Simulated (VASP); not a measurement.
Calculation: PBE GGA, VASP's PBE PAW potentials (set 64) (plane waves; VASP).

VASP ran on this input.

INCAR:
```
# general
SYSTEM  = In8As6Sb2
PREC    = Accurate
ENCUT   = 400
LREAL   = Auto
LASPH   = .True.

# electronic loop
EDIFF   = 1E-6
NELM    = 100
ALGO    = Normal
LMAXMIX = 4

# smearing
ISMEAR  = 0
SIGMA   = 0.05

# functional
GGA     = PE

# output
LWAVE   = .True.
LCHARG  = .False.
```

File POSCAR:
```
In8As6Sb2
1
    0.0000000000     6.3014610432     6.3014610432
    6.3014610432     0.0000000000     6.3014610432
    6.3014610432     6.3014610432     0.0000000000
In Sb As
8 2 6
Direct
  0.9960437168   0.9960437168   0.9960437168
  0.9960437168   0.9960437168   0.5118688495
  0.9960437168   0.5118688495   0.9960437168
  0.0118688495   0.4960437168   0.4960437168
  0.5118688495   0.9960437168   0.9960437168
  0.4960437168   0.0118688495   0.4960437168
  0.4960437168   0.4960437168   0.0118688495
  0.4960437168   0.4960437168   0.4960437168
  0.1250000000   0.1250000000   0.1250000000
  0.6250000000   0.6250000000   0.6250000000
  0.1250000000   0.1250000000   0.6250000000
  0.1250000000   0.6250000000   0.1250000000
  0.1250000000   0.6250000000   0.6250000000
  0.6250000000   0.1250000000   0.1250000000
  0.6250000000   0.1250000000   0.6250000000
  0.6250000000   0.6250000000   0.1250000000
```

KPOINTS:
```
Automatic mesh
0
Gamma
2 2 2
0 0 0
```

POTCAR, in this order: In_d Sb As (PBE.64 set). Program: vasp_std.

The run wrote:

File OSZICAR:
```
       N       E                     dE             d eps       ncg     rms          rms(c)
DAV:   1     0.133692073389E+04    0.13369E+04   -0.52926E+04   516   0.149E+03
DAV:   2     0.141791585861E+03   -0.11951E+04   -0.11655E+04   516   0.418E+02
DAV:   3    -0.464898352661E+02   -0.18828E+03   -0.18029E+03   612   0.189E+02
DAV:   4    -0.602313350616E+02   -0.13741E+02   -0.13543E+02   608   0.504E+01
DAV:   5    -0.608195513144E+02   -0.58822E+00   -0.58715E+00   728   0.969E+00    0.125E+01
DAV:   6    -0.590439188558E+02    0.17756E+01   -0.35386E+00   666   0.130E+01    0.661E+00
DAV:   7    -0.589365740122E+02    0.10734E+00   -0.19559E+00   736   0.436E+00    0.187E+00
DAV:   8    -0.589377605619E+02   -0.11865E-02   -0.26371E-01   652   0.315E+00    0.931E-01
DAV:   9    -0.589392309226E+02   -0.14704E-02   -0.27698E-02   672   0.103E+00    0.599E-01
DAV:  10    -0.589434354719E+02   -0.42045E-02   -0.72022E-03   592   0.260E-01    0.179E-01
DAV:  11    -0.589440829541E+02   -0.64748E-03   -0.10970E-03   704   0.106E-01    0.126E-01
DAV:  12    -0.589441594179E+02   -0.76464E-04   -0.10996E-04   568   0.328E-02    0.330E-02
DAV:  13    -0.589441720650E+02   -0.12647E-04   -0.35353E-05   464   0.144E-02    0.994E-03
DAV:  14    -0.589441767781E+02   -0.47131E-05   -0.93629E-06   466   0.119E-02    0.703E-03
DAV:  15    -0.589441770745E+02   -0.29645E-06   -0.70814E-07   352   0.465E-03
   1 F= -.58944177E+02 E0= -.58939356E+02  d E =-.964139E-02
```

File OUTCAR:
```
------------------------ aborting loop because EDIFF is reached ----------------------------------------
  FORCE on cell =-STRESS in cart. coord.  units (eV):
  Direction    XX          YY          ZZ          XY          YZ          ZX
  --------------------------------------------------------------------------------------
  Total        1.2562509      1.2562509      1.2562509     -0.0000000      0.0000000      0.0000000
  in kB        4.0219179      4.0219179      4.0219179     -0.0000000      0.0000000      0.0000000
  external PRESSURE =       4.0219179 kB  Pullay stress =       0.0000000 kB
  volume of cell :      500.44
      direct lattice vectors                 reciprocal lattice vectors
     0.000000000  6.301461043  6.301461043    -0.079346678  0.079346678  0.079346678
     6.301461043  0.000000000  6.301461043     0.079346678 -0.079346678  0.079346678
     6.301461043  6.301461043  0.000000000     0.079346678  0.079346678 -0.079346678
 POSITION                                       TOTAL-FORCE (eV/Angst)
 -----------------------------------------------------------------------------------
     12.55306     12.55306     12.55306        -0.018483     -0.018483     -0.018483
      9.50205      9.50205     12.55306         0.018483      0.018483     -0.018483
      9.50205     12.55306      9.50205         0.018483     -0.018483      0.018483
      6.25160      3.20059      3.20059        -0.018483      0.018483      0.018483
     12.55306      9.50205      9.50205        -0.018483      0.018483      0.018483
      3.20059      6.25160      3.20059         0.018483     -0.018483      0.018483
      3.20059      3.20059      6.25160         0.018483      0.018483     -0.018483
      6.25160      6.25160      6.25160        -0.018483     -0.018483     -0.018483
      1.57537      1.57537      1.57537         0.000000      0.000000      0.000000
      7.87683      7.87683      7.87683         0.000000      0.000000      0.000000
      4.72610      4.72610      1.57537         0.000000      0.000000      0.000000
      4.72610      1.57537      4.72610         0.000000      0.000000      0.000000
      7.87683      4.72610      4.72610         0.000000      0.000000      0.000000
      1.57537      4.72610      4.72610         0.000000      0.000000      0.000000
      4.72610      7.87683      4.72610         0.000000      0.000000      0.000000
      4.72610      4.72610      7.87683         0.000000      0.000000      0.000000
 -----------------------------------------------------------------------------------
    total drift:                                0.000003      0.000003      0.000003
  FREE ENERGIE OF THE ION-ELECTRON SYSTEM (eV)
  ---------------------------------------------------
  free  energy   TOTEN  =       -58.9441770745 eV

  energy  without entropy=      -58.9345356795  energy(sigma->0) =      -58.93935638
```
(Selected blocks of OUTCAR.)

File OUTCAR:
```
 val. band max:        4.0727192291   @ k =   0.0000   0.0000   0.0000

 cond. band min:       4.5425718568   @ k =   0.0000   0.0000   0.0000


 Fermi energy:         4.0879474003

 k-point     1 :       0.0000    0.0000    0.0000
  band No.  band energies     occupation
      1     -10.4389      2.00000
      2     -10.4389      2.00000
      3     -10.4252      2.00000
      4     -10.3993      2.00000
      5     -10.3993      2.00000
      6     -10.3993      2.00000
      7     -10.3728      2.00000
      8     -10.3210      2.00000
      9     -10.3210      2.00000
     10     -10.3210      2.00000
     11     -10.3072      2.00000
     12     -10.3072      2.00000
     13     -10.3072      2.00000
     14     -10.3006      2.00000
     15     -10.3006      2.00000
     16     -10.2876      2.00000
     17     -10.2876      2.00000
     18     -10.2876      2.00000
     19     -10.2743      2.00000
     20     -10.2743      2.00000
     21     -10.2743      2.00000
     22     -10.2584      2.00000
     23     -10.2584      2.00000
     24     -10.2584      2.00000
     25     -10.2543      2.00000
     26     -10.2543      2.00000
     27     -10.2543      2.00000
     28     -10.2325      2.00000
     29     -10.2325      2.00000
     30     -10.2305      2.00000
     31     -10.2305      2.00000
     32     -10.2305      2.00000
     33     -10.2273      2.00000
     34     -10.2273      2.00000
     35     -10.2273      2.00000
     36     -10.2218      2.00000
     37     -10.2218      2.00000
     38     -10.2167      2.00000
     39     -10.2167      2.00000
     40     -10.2167      2.00000
     41      -7.1860      2.00000
     42      -6.1612      2.00000
     43      -6.1612      2.00000
     44      -6.1612      2.00000
     45      -5.7254      2.00000
     46      -5.7254      2.00000
     47      -4.9391      2.00000
     48      -4.5726      2.00000
     49      -1.5476      2.00000
     50      -1.5476      2.00000
     51      -1.5476      2.00000
...
```

The two band edges that VASP prints don't enclose a gap here: the level at Γ that it calls the valence band maximum is only partly filled, so PBE makes this ordered model cell of the InAs-InSb alloy a metal with zero gap.

Unless said otherwise, spin-orbit coupling is left out, though it shifts the bands of the heavy elements here.
